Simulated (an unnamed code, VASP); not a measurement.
**NaPbBr3: VASP beside the unnamed code**

Wanted: the spread between two codes on one cell, functional and k mesh. The cell is generated by rule, not measured, and may not be a known phase. Of the first pair: The two relaxations start from unlike cells of this crystal (the structure described is the unnamed code's start), so only their ends are compared.

Method: plane waves, with VASP 6.6.1 beside it; PBE, in the unnamed code.

## (1) Starting point

It takes space group Pm-3m (No. 221, cubic). The conventional cell has a = 5.038 Å, b = 5.038 Å, c = 5.038 Å, α = 90.00°, β = 90.00°, γ = 90.00°. Na has 12 Br at 3.56 Å nearest. Nearest to Pb lie 6 Br at 2.52 Å. Nearest to Br lie 2 Pb at 2.52 Å and 4 Na at 3.56 Å. Farther neighbours and most contacts between anions are not listed.

## (2) the unnamed code: relaxation of cell and atoms, PBE, pair 1

The unnamed code runs on its NC files.

The relaxed volume is the usual yardstick between codes: in a stiff, nearly cubic crystal its relative difference is about their pressure difference at one cell divided by the bulk modulus.

The input, input.yaml:

```yaml
crystal:
  lattice:
    - [5.03845, 0.0, 0.0]
    - [0.0, 5.03845, 0.0]
    - [0.0, 0.0, 5.03845]
  atoms:
    - { symbol: Na, position: [0.0, 0.0, 0.0] }
    - { symbol: Pb, position: [0.5, 0.5, 0.5] }
    - { symbol: Br, position: [0.0, 0.5, 0.5] }
    - { symbol: Br, position: [0.5, 0.0, 0.5] }
    - { symbol: Br, position: [0.5, 0.5, 0.0] }
kpoints:
  mp_grid: { grid: [4, 4, 4] }
hamiltonian:
  xc: pbe
  pseudopotentials: { kind: nc }
scf:
  occupations: { method: gaussian, width: 0.1 }
output:
  forces: true
  stress: true
  eigenvalues: true
relax:
  adjacent_minimum: "off"
  f_tol: 0.05
  max_steps: 80
  cell: { stress_tol: 0.5 }
```

Command:

```sh
$ dft run input.yaml --threads 8 --pin off --max-ram 14336MiB --backend cpu --events-out ev --progress --plain --runs-dir out
```

Numbers of over 12 decimals in the logs are rounded to 6 here.

What it wrote:

```text
The last accepted step is kept in <dir> (removed where the run ends without a failure and the disk answers)
Engine: dft, aarch64-unknown-linux-gnu
Pseudopotentials: kind: nc
Pseudopotential: Na, nc, valence charge 9, recommended cutoff 1197.300995 eV (normal), Na.nc.paw
Pseudopotential: Pb, nc, valence charge 14, recommended cutoff 850 eV (normal), Pb.nc.paw
Pseudopotential: Br, nc, valence charge 7, recommended cutoff 625.861884 eV (normal), Br.nc.paw
Functional definition: PBE
  parameter kappa = 0.804
  parameter beta = 0.066725
  exchange = pbe_x(kappa = kappa, mu = beta*pi^2/3)
  correlation = pbe_c(beta = beta)
Crystal: 5 atoms, lattice volume = 127.906 Å³
Basis set: ecut = 1197.300995 eV, 12053 PW (Γ), exchange–correlation on 120×120×120 points (8 copies of the dense FFT grid, shifted against one another)
Bands: 27, of which v1, the nominal top of the filled ones, is band 22 counted from 1 (21 counted from 0)
Symmetry: 48 space group operations
Space group: Pm-3m (ITA 221), of the structure as read, at distance tolerance 5.0e-5 Å
k-points: 10 of 64
Non-local potential: Na, projectors of the file, l = 0: 2, l = 1: 2
Non-local potential: Pb, projectors of the file, l = 0: 3, l = 1: 3, l = 2: 2, l = 3: 1
Non-local potential: Br, projectors of the file, l = 0: 2, l = 1: 2, l = 2: 2
Initial density: superposition of atomic densities (chi_scale 0.1, normalization cell, long waves kept (reshape's long-wave potential 0.01 eV rms))
Initial wavefunctions: pseudopotential atomic-orbital guess
Functional: x = pbe(κ = 0.804, μ = 0.219515), c = pbe(β = 0.066725)
SCF iter   1: F=—  HF=-5098.797895 eV  |F-HF|=—  |Δ(HF+E_count)|=         —  Δρ=4.96e-2  dr2=2.34e0  ethr=3.10e-3  ⟨swp⟩=15.0  Hψ=2390  notcnv=0
preconditioner: auto → Resta (q_TF=auto, 2.284 Å⁻¹)  ε∞=3.0  [insulator: Δε(μ)=0.141 eV  Ē_g=13.793 eV  σ=0.100 eV  W_gap=0.58  n_scr=26 (ndim 8)  ℏωp=19.7 eV  f_vac=0.000  D(μ)=1.26/eV (n_scr^D=6)  ε∞_Penn≈3.0]
SCF iter   2: F=—  HF=-5097.794825 eV  |F-HF|=—  |Δ(HF+E_count)|=    1.00e0  Δρ=1.68e-2  dr2=4.54e-1  ethr=3.10e-3  ⟨swp⟩=4.7  Hψ=724  notcnv=0  defer=5
SCF iter   3: F=—  HF=-5097.566931 eV  |F-HF|=—  |Δ(HF+E_count)|=   2.28e-1  Δρ=6.41e-3  dr2=4.48e-2  ethr=1.03e-3  ⟨swp⟩=5.4  Hψ=859  notcnv=0  defer=5
SCF iter   4: F=—  HF=-5097.562226 eV  |F-HF|=—  |Δ(HF+E_count)|=   4.70e-3  Δρ=1.91e-3  dr2=5.21e-3  ethr=1.02e-4  ⟨swp⟩=4.5  Hψ=852  notcnv=0  defer=4
SCF iter   5: F=—  HF=-5097.561497 eV  |F-HF|=—  |Δ(HF+E_count)|=   7.29e-4  Δρ=6.58e-4  dr2=3.21e-4  ethr=1.18e-5  ⟨swp⟩=3.4  Hψ=670  notcnv=0  defer=4
SCF iter   6: F=—  HF=-5097.561808 eV  |F-HF|=—  |Δ(HF+E_count)|=   3.11e-4  Δρ=4.06e-4  dr2=1.48e-4  ethr=7.29e-7  ⟨swp⟩=4.3  Hψ=875  notcnv=0  defer=4
SCF iter   7: F=—  HF=-5097.561679 eV  |F-HF|=—  |Δ(HF+E_count)|=   1.29e-4  Δρ=1.24e-4  dr2=2.17e-5  ethr=3.36e-7  ⟨swp⟩=3.2  Hψ=567  notcnv=0  defer=4
SCF iter   8: F=—  HF=-5097.561335 eV  |F-HF|=—  |Δ(HF+E_count)|=   3.44e-4  Δρ=4.77e-5  dr2=1.15e-6  ethr=4.93e-8  ⟨swp⟩=3.9  Hψ=812  notcnv=0  defer=4
SCF iter   9: F=-5097.561334 eV  HF=-5097.561334 eV  |F-HF|=1.06e-8  |Δ(HF+E_count)|=   3.43e-7  Δρ=4.39e-6  dr2=1.47e-8  ethr=2.27e-10  ⟨swp⟩=17.8  Hψ=2939  notcnv=0
SCF 1 converged in 9 iterations: F = -5097.561334 eV  dr2 = 1.47e-8
relax step   1: F+E_penalty+E_count = -5097.56133447 eV  Δ(F+E_penalty+E_count) = +0.000e0 eV  max|allowed force component| = 2.152e-27 eV/Å  Δτ_max = 0.0000 Å  P = +28.351 GPa  Ω = 127.906 Å³  (9 SCF iters, dr2 threshold 1.00e-7 eV, accepted)
[...]
relax step   6: F+E_penalty+E_count = -5102.26707637 eV  Δ(F+E_penalty+E_count) = -1.125e-1 eV  max|allowed force component| = 2.158e-28 eV/Å  Δτ_max = 0.0000 Å  P = +1.160 GPa  Ω = 200.109 Å³  stress off target by 1.16e0 GPa  SCF on the basis re-selected at this cell (its energy is not comparable with the rows above)  (5 SCF iters)
[...]
relax step   7: F+E_penalty+E_count = -5102.30234126 eV  Δ(F+E_penalty+E_count) = -3.526e-2 eV  max|allowed force component| = 4.323e-28 eV/Å  Δτ_max = 0.0000 Å  P = +0.316 GPa  Ω = 207.938 Å³  energy of the carried Pulay correction = -6.661e-5 eV  (5 SCF iters, dr2 threshold 5.00e-7 eV, accepted)
[...]
relax step   8: F+E_penalty+E_count = -5102.30238155 eV  Δ(F+E_penalty+E_count) = -4.029e-5 eV  max|allowed force component| = 5.385e-28 eV/Å  Δτ_max = 0.0000 Å  P = +0.315 GPa  Ω = 207.938 Å³  stress off target by 3.15e-1 GPa  SCF on the basis re-selected at this cell (its energy is not comparable with the rows above)  (4 SCF iters)
basis re-selected at this cell: Δ(F+E_penalty+E_count) = -4.029e-5 eV, ΔP = -0.001 GPa vs the last step (what re-selecting the basis moved, of the pressure what is left beyond the Pulay correction that the steps carried, after the strain that the cell walked since its last selection, with what the two solves' SCF thresholds leave and, on support functions, any second-order correction that the steps lacked; it is no m [...]
SCF converged after 4 iterations
Free energy (F): -5102.302382 eV
Harris-Foulkes:  -5102.302382 eV  (|F-HF|=6.73e-11)
Internal energy: -5102.302382 eV  (E = F + TS)
E sigma→0 (E₀):  -5102.302382 eV
Fermi energy:    3.078111 eV
--- Per-component energies (eV) ---
  E_band       = -471.587751
  E_kinetic    = 2084.970399
  E_local      = -4129.537619  (includes V_loc(G=0)·N_el)
  E_nonlocal   = -406.880024
  E_hartree    = 1423.690311
  E_xc         = -1822.671499
  E_vxc        = -867.521253  (∫ρ·V_xc dr)
  E_ewald      = -2251.873949
  E_smearing   = -0.000000  (= −TS)
  E_closure    = -0.000000  (closes the sum)
  Σ components = -5102.302382   (vs F -5102.302382, Δ=0.00e0)
--- Forces (eV/Å), atoms counted from 1 ---
  atom   1  Na    -0.00000000    -0.00000000    -0.00000000
  atom   2  Pb     0.00000000    -0.00000000     0.00000000
  atom   3  Br    -0.00000000    -0.00000000     0.00000000
  atom   4  Br    -0.00000000     0.00000000     0.00000000
  atom   5  Br    -0.00000000     0.00000000    -0.00000000
  max |Σ_I F_I| component: 6.73e-28 eV/Å
--- Stress (GPa, compression-positive) ---
        0.314857      -0.000000      -0.000000
       -0.000000       0.314857       0.000000
       -0.000000       0.000000       0.314857
  P = ⅓ Tr σ = 0.3149 GPa (3.149 kbar)
--- Band table (eV; the first three rows and the last of 10) ---
  k-point 0: bands = [... 18 lower, 0.3021, 0.3261, 0.3261, 0.3261, 3.8835, 7.8532, 7.8532, 8.2085, ... 1 higher]
  k-point 1: bands = [... 18 lower, 0.2544, 0.3211, 0.3211, 0.3623, 4.3325, 6.5507, 7.0988, 7.7689, ... 1 higher]
  k-point 2: bands = [... 18 lower, 0.2082, 0.3259, 0.3259, 0.9166, 4.8815, 5.0701, 6.1335, 7.6542, ... 1 higher]
  k-point 9: bands = [... 18 lower, 0.7587, 0.7587, 0.7587, 2.2727, 3.9577, 3.9577, 3.9577, 4.6275, ... 1 higher]
--- Relaxed structure (6 steps of the walk, 6 accepted, 2 SCFs on fresh bases) ---
  F+E_penalty+E_count = -5102.30238155 eV   max|allowed force component| = 5.385e-28 eV/Å   (the final SCF, on the basis selected at the relaxed cell)
  cell:  # Å, volume = 207.9383 Å³
    - [5.924407, 0, 0]
    - [0, 5.924407, 0.0]
    - [0, 0, 5.924407]
  atoms:
    - { symbol: Na, position: [0, 0, 0] }
    - { symbol: Pb, position: [0.5, 0.5, 0.5] }
    - { symbol: Br, position: [0, 0.5, 0.5] }
    - { symbol: Br, position: [0.5, 0, 0.5] }
    - { symbol: Br, position: [0.5, 0.5, 0] }
```

Elapsed: 14 s, on 8 threads of Arm Neoverse V2, shared host; peak memory 1.6 GiB.

In the SCF lines HF is the Harris–Foulkes energy and dr2 the Hartree energy of the density residual, in eV; the loop may stop once dr2 is under the threshold and the program's other checks hold. Hψ counts applications of the Hamiltonian.

## (3) VASP: relaxation of cell and atoms, PBE, pair 1

Its own start cell and the same functional, mesh and smearing now go to VASP, with its own data sets.

Lines of VASP's logs that name or quote its potential files are left out.

The input, INCAR:

```
SYSTEM = NaPbBr3
PREC = Accurate
ENCUT = 500
EDIFF = 1E-07
NELM = 120
ISMEAR = 0
SIGMA = 0.1
LREAL = .FALSE.
ALGO = Normal
GGA = PE
NBANDS = 27
LORBIT = 11
LWAVE = .FALSE.
LCHARG = .FALSE.
ISIF = 3
IBRION = 2
NSW = 80
EDIFFG = -0.005
LASPH = .TRUE.
GGA_COMPAT = .FALSE.
NELMIN = 4
EFERMI = MIDGAP
KPAR = 2
```

The input, POSCAR:

```
NaPbBr3
1.0
    5.9448067952      0.0000000000      0.0000000000
    0.0000000000      5.9448067952      0.0000000000
    0.0000000000      0.0000000000      5.9448067952
Na Pb Br
1 1 3
Direct
    0.0000000000      0.0000000000      0.0000000000
    0.5000000000      0.5000000000      0.5000000000
    0.0000000000      0.5000000000      0.5000000000
    0.5000000000      0.0000000000      0.5000000000
    0.5000000000      0.5000000000      0.0000000000
```

The input, KPOINTS:

```
Automatic mesh
0
Gamma
4 4 4
0 0 0
```

The projector-augmented-wave data sets are Na_pv, Pb_d and Br (PBE family, release 64).

Command:

```sh
$ mpirun -np 2 vasp_std
```

What it wrote:

```text
[banner, memory and clock lines left out]
running    2 mpi-ranks, on    1 nodes
 distrk:  each k-point on    1 cores,    2 groups
 distr:  one band on    1 cores,    1 groups

 POSCAR found type information on POSCAR NaPbBr
 POSCAR found :  3 types and       5 ions
 LDA part: xc-table for (Slater+PW92), standard interpolation
 POSCAR, INCAR and KPOINTS ok, starting setup
 FFT: planning ... GRIDC
 FFT: planning ... GRID_SOFT
 FFT: planning ... GRID
 WAVECAR not read
 entering main loop
       N       E                     dE             d eps       ncg     rms          rms(c)
DAV:   1     0.386798886813E+03    0.38680E+03   -0.18087E+04   556   0.134E+03
DAV:   2     0.326439656158E+02   -0.35415E+03   -0.34588E+03   635   0.337E+02
DAV:   3    -0.135566132305E+02   -0.46201E+02   -0.45420E+02   637   0.132E+02
DAV:   4    -0.155985710279E+02   -0.20420E+01   -0.20326E+01   693   0.351E+01
DAV:   5    -0.156565326579E+02   -0.57962E-01   -0.57882E-01   642   0.536E+00    0.421E+00
DAV:   6    -0.148757901358E+02    0.78074E+00   -0.10574E+00   770   0.930E+00    0.231E+00
DAV:   7    -0.147468868447E+02    0.12890E+00   -0.55721E-01   783   0.395E+00    0.110E+00
DAV:   8    -0.147375698338E+02    0.93170E-02   -0.81359E-02   625   0.269E+00    0.322E-01
DAV:   9    -0.147336398247E+02    0.39300E-02   -0.12296E-02   714   0.960E-01    0.209E-01
DAV:  10    -0.147339708502E+02   -0.33103E-03   -0.39927E-03   641   0.408E-01    0.703E-02
DAV:  11    -0.147339001929E+02    0.70657E-04   -0.30424E-04   655   0.195E-01    0.275E-02
DAV:  12    -0.147339172357E+02   -0.17043E-04   -0.84612E-05   755   0.711E-02    0.540E-03
DAV:  13    -0.147339201049E+02   -0.28692E-05   -0.63780E-06   727   0.219E-02    0.274E-03
DAV:  14    -0.147339202986E+02   -0.19371E-06   -0.37511E-07   582   0.424E-03    0.140E-03
DAV:  15    -0.147339204125E+02   -0.11387E-06   -0.95103E-08   441   0.312E-03    0.375E-04
DAV:  16    -0.147339204452E+02   -0.32697E-07   -0.14089E-08   361   0.120E-03
   1 F= -.14733920E+02 E0= -.14733920E+02  d E =-.147339E+02
 curvature:   0.00 expect dE= 0.000E+00 dE for cont linesearch  0.000E+00
 trial: gam= 0.00000 g(F)=  0.000E+00 g(S)=  0.375E-03 ort = 0.000E+00 (trialstep = 0.100E+01)
 search vector abs. value=  0.375E-03
 bond charge predicted
       N       E                     dE             d eps       ncg     rms          rms(c)
DAV:   1    -0.147376829808E+02   -0.37626E-02   -0.98031E-02   728   0.359E+00    0.320E-01
DAV:   2    -0.147347070089E+02    0.29760E-02   -0.55786E-03   712   0.802E-01    0.126E-01
DAV:   3    -0.147341810187E+02    0.52599E-03   -0.20946E-03   710   0.466E-01    0.430E-02
DAV:   4    -0.147341629337E+02    0.18085E-04   -0.54327E-05   649   0.521E-02    0.149E-02
DAV:   5    -0.147341595636E+02    0.33701E-05   -0.71633E-06   640   0.239E-02    0.419E-03
DAV:   6    -0.147341593494E+02    0.21422E-06   -0.77762E-07   575   0.100E-02    0.117E-03
DAV:   7    -0.147341593649E+02   -0.15464E-07   -0.59208E-08   404   0.231E-03
   2 F= -.14734159E+02 E0= -.14734159E+02  d E =-.238920E-03
 trial-energy change:   -0.000239  1 .order   -0.000239   -0.000375   -0.000102
 step:   1.3722(harm=  1.3722)  dis= 0.00000  next Energy=   -14.734178 (dE=-0.257E-03)
 bond charge predicted
       N       E                     dE             d eps       ncg     rms          rms(c)
DAV:   1    -0.147346686566E+02   -0.50931E-03   -0.13558E-02   728   0.133E+00    0.119E-01
DAV:   2    -0.147342577401E+02    0.41092E-03   -0.77430E-04   706   0.299E-01    0.468E-02
DAV:   3    -0.147341846446E+02    0.73095E-04   -0.28963E-04   707   0.173E-01    0.160E-02
DAV:   4    -0.147341803589E+02    0.42857E-05   -0.76892E-06   649   0.197E-02    0.558E-03
DAV:   5    -0.147341794376E+02    0.92130E-06   -0.93741E-07   604   0.897E-03    0.152E-03
DAV:   6    -0.147341793793E+02    0.58326E-07   -0.10278E-07   408   0.379E-03
   3 F= -.14734179E+02 E0= -.14734179E+02  d E =-.258934E-03
 curvature:  -0.69 expect dE=-0.945E-07 dE for cont linesearch -0.945E-07
 trial: gam=-0.01879 g(F)=  0.423E-65 g(S)=  0.138E-06 ort = 0.719E-05 (trialstep = 0.107E+01)
 search vector abs. value=  0.151E-09
 reached required accuracy - stopping structural energy minimisation
```

Parts of OUTCAR (step 3):

```text
ion  position               nearest neighbor table
   1  0.000  0.000  0.000-
   2  0.500  0.500  0.500-   3 2.97   4 2.97   5 2.97   5 2.97   4 2.97   3 2.97
   3  0.000  0.500  0.500-   2 2.97   2 2.97
   4  0.500  0.000  0.500-   2 2.97   2 2.97
   5  0.500  0.500  0.000-   2 2.97   2 2.97

  LATTYP: Found a simple cubic cell.
 ALAT       =     5.9448067952

 Subroutine GETGRP returns: Found 48 space group operations
 (whereof 48 operations were pure point group operations)

The static configuration has the point symmetry O_h .

 Found     10 irreducible k-points:

   k-points           NKPTS =     10   k-points in BZ     NKDIM =     10   number of bands    NBANDS=     27

   dimension x,y,z NGX =    48 NGY =   48 NGZ =   48
   dimension x,y,z NGXF=    96 NGYF=   96 NGZF=   96

   ENCUT  =  500.0 eV  36.75 Ry    6.06 a.u.  10.84 10.84 10.84*2*pi/ulx,y,z

   NELECT =      42.0000    total number of electrons

 k-points in reciprocal lattice and weights: Automatic mesh
   0.00000000  0.00000000  0.00000000       0.016
   0.25000000  0.00000000  0.00000000       0.094
   0.50000000  0.00000000  0.00000000       0.047
   0.25000000  0.25000000  0.00000000       0.188
   0.50000000  0.25000000  0.00000000       0.188
   0.50000000  0.50000000  0.00000000       0.047
   0.25000000  0.25000000  0.25000000       0.125
   0.50000000  0.25000000  0.25000000       0.188
   0.50000000  0.50000000  0.25000000       0.094
   0.50000000  0.50000000  0.50000000       0.016

 average (electrostatic) potential at core
       1 -51.0145       2 -96.8415       3 -64.6305       4 -64.6305       5 -64.6305

 E-fermi :   1.1863

 k-point     1 :       0.0000    0.0000    0.0000
  band No.  band energies     occupation
    ...
     17      -1.5324      2.00000
     18      -1.5324      2.00000
     19      -1.5096      2.00000
     20      -1.5096      2.00000
     21      -1.5096      2.00000
     22       2.0338      0.00000
     23       6.0031      0.00000
     24       6.0031      0.00000
     25       6.2363      0.00000
     26       6.2363      0.00000
    ...

 k-point     2 :       0.2500    0.0000    0.0000
  band No.  band energies     occupation
    ...
     17      -1.6220      2.00000
     18      -1.5783      2.00000
     19      -1.5143      2.00000
     20      -1.5143      2.00000
     21      -1.4807      2.00000
     22       2.4727      0.00000
     23       4.6078      0.00000
     24       5.2327      0.00000
     25       5.8391      0.00000
     26       5.8391      0.00000
    ...

 k-point     3 :       0.5000    0.0000    0.0000
  band No.  band energies     occupation
    ...
     17      -1.7261      2.00000
     18      -1.6228      2.00000
     19      -1.5097      2.00000
     20      -1.5097      2.00000
     21      -0.9622      2.00000
     22       2.9797      0.00000
     23       3.1816      0.00000
     24       4.2791      0.00000
     25       5.7097      0.00000
     26       5.7097      0.00000
    ...

  Total        0.0021809      0.0021809      0.0021809      0.0000000     -0.0000000      0.0000000
  in kB        0.0165565      0.0165565      0.0165565      0.0000000     -0.0000000      0.0000000
  external PRESSURE =       0.0165565 kB  Pullay stress =       0.0000000 kB

  energy-cutoff  :      500.00
  volume of cell :      211.05
      direct lattice vectors                 reciprocal lattice vectors
     5.953768480  0.000000000 -0.000000000     0.167960848  0.000000000 -0.000000000
    -0.000000000  5.953768480 -0.000000000     0.000000000  0.167960848  0.000000000
     0.000000000 -0.000000000  5.953768480     0.000000000  0.000000000  0.167960848

 POSITION                                       TOTAL-FORCE (eV/Angst)
 -----------------------------------------------------------------------------------
      0.00000      0.00000      0.00000        -0.000000      0.000000      0.000000
      2.97688      2.97688      2.97688         0.000000     -0.000000      0.000000
      0.00000      2.97688      2.97688        -0.000000      0.000000      0.000000
      2.97688     -0.00000      2.97688        -0.000000      0.000000      0.000000
      2.97688      2.97688     -0.00000        -0.000000      0.000000      0.000000
 -----------------------------------------------------------------------------------
    total drift:                                0.000000     -0.000000     -0.000000

  FREE ENERGIE OF THE ION-ELECTRON SYSTEM (eV)
  ---------------------------------------------------
  free  energy   TOTEN  =       -14.7341793793 eV

  energy  without entropy=      -14.7341793793  energy(sigma->0) =      -14.73417938

 reached required accuracy - stopping structural energy minimisation

 total charge
# of ion       s       p       d       tot
------------------------------------------
    1        0.007   5.946   0.000   5.953
    2        1.506   0.448   9.850  11.804
    3        1.610   3.248   0.007   4.864
    4        1.610   3.248   0.007   4.864
    5        1.610   3.248   0.007   4.864
--------------------------------------------------
tot          6.344  16.137   9.870  32.350

[... 3 further parts left out ...]
```

CONTCAR:

```
NaPbBr3
   1.00000000000000
     5.9537684797691011    0.0000000000000000   -0.0000000000000000
    -0.0000000000000000    5.9537684797691011   -0.0000000000000000
     0.0000000000000000   -0.0000000000000000    5.9537684797691011
  Na              Pb              Br
     1     1     3
Direct
     0.0000000000000000    0.0000000000000000    0.0000000000000000
     0.5000000000000000    0.5000000000000000    0.5000000000000000
     0.0000000000000000    0.5000000000000000    0.5000000000000000
     0.5000000000000000    0.0000000000000000    0.5000000000000000
     0.5000000000000000    0.5000000000000000    0.0000000000000000
```

The run keeps the 48 symmetry operations of its start, so it cannot find a distortion of lower symmetry.

## (4) Side by side

Known differences besides the potentials themselves: the data sets hold 44 valence electrons in the unnamed code (on its NC files) and 42 in VASP; the cutoff is 1197.3 eV in the unnamed code and 500 eV in VASP; the unnamed code adds a Pulay correction to the stress that steers its cell, VASP none. Total energies have different zeros and are not compared.

Compared:

```
                                         quantity  unnamed   VASP  difference
                                      volume (Å³)  207.94  211.05     -1.47 %
edge a after relaxation, in the typed setting (Å)   5.924   5.954     -0.49 %
```

(Continued in part 2 of 2.)

[Lines on the potential files, build, host, timing and source positions are cut from VASP's logs without a mark.]

[Logs are printed without paths, hosts, clocks, repeated set-up lines and the standing remarks that a program may print on its own settings, such as how far it seeks lower states.]

[Hosts, paths, dates, database ids (printed as entryN), source tags and the programs' standing remarks are cut or masked in the printed files.]

[VASP runs that did not converge can be left out without a line of their own.]
